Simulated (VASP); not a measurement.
VASP runs on TiAl (L1_0) share one base input (PBE GGA, plane waves, VASP's PBE PAW potentials (set 64)) and change the settings named in each case.

**KPOINTS**
```
Automatic mesh
0
Gamma
11 12 8
0 0 0
```

### INCAR
```
SYSTEM = TiAl
PREC = Accurate; ENCUT = 400; LREAL = .FALSE.
LASPH = .TRUE.
EDIFF = 1E-6; NELM = 100; ALGO = Normal
LMAXMIX = 4
ISMEAR = 1; SIGMA = 0.1
GGA = PE
ISIF = 2
LWAVE = .FALSE.; LCHARG = .FALSE.
```

### POSCAR
```
TiAl
1
    2.8725310000     0.0000000000     0.0000000000
    0.0000000000     2.8241150000     0.0000000000
    0.0000000000     0.0000000000     4.0770390000
Ti Al
1 1
Direct
  0.0000000000   0.0000000000   0.0000000000
  0.5149240000   0.5000000000   0.5000000000
```

POTCAR, in this order: Ti_sv Al (PBE.64 set). Program: vasp_std.

```csv
change,E(σ→0) (eV/atom),pressure (GPa)
base run,-6.1899,-2.32
"ENCUT = 520, POTCAR Ti_sv Al_GW (PBE.64 set)",-6.1958,…
"ENCUT = 520, POTCAR Ti_pv Al (PBE.64 set)",-6.1764,-2.02
"ENCUT = 520, POTCAR Ti Al (PBE.64 set)",-6.1543,…
ENCUT = 520,-6.1923,-2.01
ENCUT = 800,-6.1926,-2.00
```

**Question.** Some entries are withheld; supply them.

**Answer.** 
- ENCUT = 520, POTCAR Ti Al (PBE.64 set), pressure (GPa): -2.62
- ENCUT = 520, POTCAR Ti_sv Al_GW (PBE.64 set), pressure (GPa): -2.11

Energies of different potentials or functionals have different zeros.  The base run's pressure lies -0.33 GPa from that at 800 eV (Pulay error).

Left out are runs that ran out of time, are held back, or changed the cell or the kind of run, fixed moments of cells without a moment, rows past the twelfth, gaps on odd meshes, pressures of charged cells and columns that move by less than the noise.

The compound is TiAl in the L1_0 structure. The cell was not relaxed at this level, it is distorted from the ideal structure. The electron count is odd and the run is not spin-polarised, which forces a metal.
